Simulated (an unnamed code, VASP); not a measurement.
One calculation of ZrTa2, two programs

```
Zr Ta
1.0
     0.00000    3.68487    3.68487
     3.68487    0.00000    3.68487
     3.68487    3.68487    0.00000
Zr Ta
2 4
Direct
  0.00000 0.00000 0.00000
  0.25000 0.25000 0.25000
  0.62500 0.62500 0.62500
  0.12500 0.62500 0.62500
  0.62500 0.62500 0.12500
  0.62500 0.12500 0.62500
```

Alike in both runs: task relaxation of cell and atoms; functional PBE; k mesh 4 × 4 × 4; occupations gaussian, width 0.1 eV; no spin polarisation.

|  | VASP | unnamed code |
| --- | --- | --- |
| version | VASP 6.6.1 | unnamed code |
| potentials or method | VASP PAW PBE potentials, release 64 (Zr_sv, Ta_pv) | scalar-relativistic, plane waves, PAW |
| plane-wave cutoff (eV) | 600 | 420 |
| valence electrons in the cell | 68 | 76 |

|  | VASP | unnamed code | unnamed code less VASP |
| --- | --- | --- | --- |
| gap on the k mesh at the Fermi level, each at its own relaxed structure (eV) | none | none | - |
| relaxed volume (Å³/atom) | 20.41 | 20.40 | -0.005 |
| relaxed cell length with the largest relative difference (Å) | 5.574 | 5.574 | -0.0004 |
| energy change over the relaxation (meV/atom) | -443 | -437 | +5.4 |

A gap of «none» marks a metal or a gap that the smearing closes. The two sets of potentials don't hold the same shells in valence.

Caveats: the k mesh is coarse (spacing up to 0.37 Å⁻¹), so the values aren't converged; the volume moved by over 15 % (VASP). The runs have no spin-orbit coupling, so splittings on Ta are missing.

How long it took:

|  | VASP | unnamed code |
| --- | --- | --- |
| wall time | not given | 16 s |
| run on | 1 core | 1 thread |
| processor | Intel Xeon Platinum 8259CL (Skylake/Cascade Lake) | Arm Neoverse V1 |
| launch command | `mpirun -np 1 vasp_std > vasp.out` | `dft run input.yaml --threads 1 --pin off --max-ram 2560MiB --backend cpu --events-out ev --progress --plain --runs-dir out` |

Each time is that of a single run on a shared host, so it is rough. The unnamed code's time covers its whole relaxation, of 5 steps. The unnamed code was a development build. These times show the scale of the cost.
